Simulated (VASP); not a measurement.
All values below come from r2SCAN meta-GGA, VASP's PBE PAW potentials (set 64) (plane waves; VASP).

Gaps are without spin-orbit coupling.

The volume per atom is 31.11 Å³/atom and the band gap (over mesh and band path) is 5.83 eV. The smallest direct gap (over mesh and band path) is 5.83 eV.

Which relaxed crystal gives these values?
A) KCl, Fm-3m (225)
B) CaPbF6, Fm-3m (225)
C) Mg3Sb2, P-3m1 (164)
D) PtS, P4_2/mmc (131)

A, KCl, Fm-3m (225)
